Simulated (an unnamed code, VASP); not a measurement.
# Cross-check of W (S9(114) boundary in bcc W) between VASP and the unnamed code, part 3 of 3

Aim: how closely do two programs agree when they are given the same cell, functional and k mesh? Of the first pair: The structure shown is the start of the unnamed-code relaxation below; VASP solves that cell, so the two are compared at the walk's first step.

VASP 6.6.1 and the unnamed code.

So far. Step 4 (Comparison): The forces differ by 62 meV/Å r.m.s., which is 9.8 % of the r.m.s. force of 0.628 eV/Å (both taken over all components). Step 5 (unnamed code: relaxation, PBE): This is the run of step 2 again, met here at its other cell.

## (6) VASP: single point, PBE, relaxed atoms in a fixed cell, pair 2

Level of this step: PBE; plane waves and PAW (W) (VASP).

The same cell, functional, mesh and smearing now go to VASP, with its own data sets.

INCAR reads:

```
SYSTEM = W
PREC = Accurate
ENCUT = 520
EDIFF = 1E-06
NELM = 120
ISMEAR = -1
SIGMA = 0.1
LREAL = .FALSE.
ALGO = Normal
GGA = PE
NBANDS = 92
LASPH = .TRUE.
LORBIT = 11
LWAVE = .FALSE.
LCHARG = .FALSE.
ISIF = 2
GGA_COMPAT = .FALSE.
KPAR = 4
```

POSCAR reads:

```
W
1.0
    5.2482270683      0.0000000000      0.0000000000
    1.9084462066      4.0484257627      0.0000000000
    0.0000000000      0.0000000000     29.6487628425
W
25
Direct
    0.8888888889      0.0555555555      0.1686411007
    0.4444444445      0.7777777777      0.1938006838
    0.0000000000      0.5000000000      0.2189602670
    0.5555555556      0.2222222222      0.2441198501
    0.1111111111      0.9444444444      0.2692794333
    0.6660056332      0.6669971834      0.2943939928
    0.2233407828      0.3883296086      0.3203883563
    0.7743247992      0.1128376004      0.3453026809
    0.3404868105      0.8297565947      0.3705993303
    0.8865589574      0.5567205212      0.3936465292
    0.4398953861      0.2800523069      0.4314332331
    0.0010521130      0.9994739434      0.4411172650
    0.8715304620      0.5642347690      0.4873669983
    0.3273538399      0.8363230800      0.5119534298
    0.7578947547      0.1210526226      0.5351059807
    0.2064552997      0.3967723501      0.5610728116
    0.6472252253      0.6763873873      0.5866078669
    0.0926372707      0.9536813646      0.6122817646
    0.5403283090      0.2298358454      0.6373594653
    0.9878296571      0.5060851714      0.6622316234
    0.4337527715      0.7831236142      0.6876683994
    0.8723059851      0.0638470074      0.7148845236
    0.3166325888      0.3416837055      0.7400765672
    0.7450253065      0.6274873467      0.7616978667
    0.2098352112      0.8950823944      0.7833492300
```

KPOINTS reads:

```
Automatic mesh
0
Gamma
6 6 1
0 0 0
```

The projector-augmented-wave data sets are W (PBE family, release 64).

Started as:

```bash
> mpirun -np 4 vasp_std
```

Output:

```text
[banner, memory and clock lines left out]
running    4 mpi-ranks, on    1 nodes
[...]
[... a notice as in an earlier step ...]

 LDA part: xc-table for (Slater+PW92), standard interpolation
 POSCAR, INCAR and KPOINTS ok, starting setup
[...]
entering main loop
       N       E                     dE             d eps       ncg     rms          rms(c)
DAV:   1     0.687227769421E+03    0.68723E+03   -0.62004E+04  2392   0.139E+03
DAV:   2    -0.222231697799E+03   -0.90946E+03   -0.86205E+03  2964   0.326E+02
DAV:   3    -0.326531475177E+03   -0.10430E+03   -0.10051E+03  3588   0.871E+01
DAV:   4    -0.332990505827E+03   -0.64590E+01   -0.62960E+01  3632   0.200E+01
[...]
DAV:  34    -0.312212891157E+03   -0.49775E-04   -0.14970E-05  2904   0.106E-02    0.889E-03
DAV:  35    -0.312212910744E+03   -0.19587E-04   -0.10346E-05  3024   0.830E-03    0.101E-02
DAV:  36    -0.312212911226E+03   -0.48276E-06   -0.25904E-06  1928   0.432E-03
   1 F= -.31221291E+03 E0= -.31193817E+03  d E =-.549484E+00
```

OUTCAR, selected parts (step 6):

```text
  Total      -20.1270331    -17.8527266    -13.0243466      1.3784379     -0.1613743      0.3422955
  in kB      -51.1899813    -45.4056362    -33.1254019      3.5058426     -0.4104305      0.8705754
  external PRESSURE =     -43.2403398 kB  Pullay stress =       0.0000000 kB

 POSITION                                       TOTAL-FORCE (eV/Angst)
 -----------------------------------------------------------------------------------
      4.77112      0.22491      5.00000         0.167567     -0.078992      2.766851
      3.81689      3.14878      5.74595        -0.425013      0.200353      0.241263
      0.95422      2.02421      6.49190        -0.007766      0.003661     -1.144397
      3.33978      0.89965      7.23785         0.003103     -0.001463     -1.388689
      2.38556      3.82351      7.98380         0.265761     -0.125281     -0.019220
      4.76828      2.70029      8.72842        -0.006098      0.002874     -0.016411
      1.91325      1.57212      9.49912         0.007305     -0.003444      0.022805
      4.27918      0.45681     10.23780        -0.013457      0.006344     -0.014097
      3.37050      3.35921     10.98781         0.014833     -0.006992      0.012435
      5.71533      2.25384     11.67113        -0.013063      0.006158     -0.023742
      2.84314      1.13377     12.79146         0.066701     -0.031443     -0.085348
      1.91296      4.04630     13.07858        -0.022387      0.010553     -0.008256
      5.65080      2.28426     14.44983        -0.040617      0.019147      0.069839
      3.31410      3.38579     15.17879         0.007125     -0.003359      0.051649
[...]
-----------------------------------------------------------------------------------
    total drift:                                0.000188     -0.000088      0.004245

  FREE ENERGIE OF THE ION-ELECTRON SYSTEM (eV)
  ---------------------------------------------------
  free  energy   TOTEN  =      -312.2129112265 eV

  energy  without entropy=     -311.6634267619  energy(sigma->0) =     -311.93816899

[... 2 parts as in an earlier step ...]

[... 1 further part left out ...]
[key lines of the parts left out:]
E-fermi :   3.3761
```

## (7) Side by side

What differs besides the data sets and the points named for the pairs above, as far as they apply: the data sets hold 350 valence electrons in the unnamed code (on its PAW soft_1 files) and 150 in VASP. Total energies have different zeros and are not compared.

Forces on 7 of the 25 atoms, those with the largest forces and the largest differences (eV/Å; atoms numbered as in POSCAR):

```tsv
atom	unnamed code x, y, z	VASP x, y, z
W1	0.115, -0.054, 2.525	0.168, -0.079, 2.767
W2	-0.405, 0.191, 0.053	-0.425, 0.200, 0.241
W3	0.046, -0.022, -1.220	-0.008, 0.004, -1.144
W4	-0.004, 0.002, -1.363	0.003, -0.001, -1.389
W5	0.254, -0.120, 0.001	0.266, -0.125, -0.019
W24	-0.008, 0.004, -0.007	-0.127, 0.060, -0.230
W25	0.005, -0.002, 0.001	0.079, -0.037, -0.360
```

The forces differ by 70 meV/Å r.m.s., which is 17.9 % of the r.m.s. force of 0.393 eV/Å (both taken over all components).

## (8) What came out

```json
{
 "r.m.s. force difference (single point, PBE, start cell, pair 1)": "9.8 % of the r.m.s. force",
 "r.m.s. force difference (single point, PBE, relaxed atoms in a fixed cell, pair 2)": "18 % of the r.m.s. force"
}
```

What this shows: The r.m.s. force difference is 18 % of the r.m.s. force (single point, PBE, relaxed atoms in a fixed cell, pair 2), beyond the 3 % picked in this series as the mark of a large difference. The data sets hold unlike numbers of valence electrons (350 in the unnamed code and 150 in VASP), so part of the differences may come from the potentials. What causes the difference of the single point, PBE, start cell, pair 1 pair stays open here. What causes the difference of the single point, PBE, relaxed atoms in a fixed cell, pair 2 pair stays open here. Such differences can come from data sets, numerical settings and the points named under the comparisons, not from the functional's error against experiment.

[Lines on the potential files, build, host, timing and source positions are cut from VASP's logs without a mark.]

[Logs are printed without paths, hosts, clocks, repeated set-up lines and the standing remarks that a program may print on its own settings, such as how far it seeks lower states.]

[Hosts, paths, dates, database ids (printed as entryN), source tags and the programs' standing remarks are cut or masked in the printed files.]

[VASP runs that did not converge can be left out without a line of their own.]
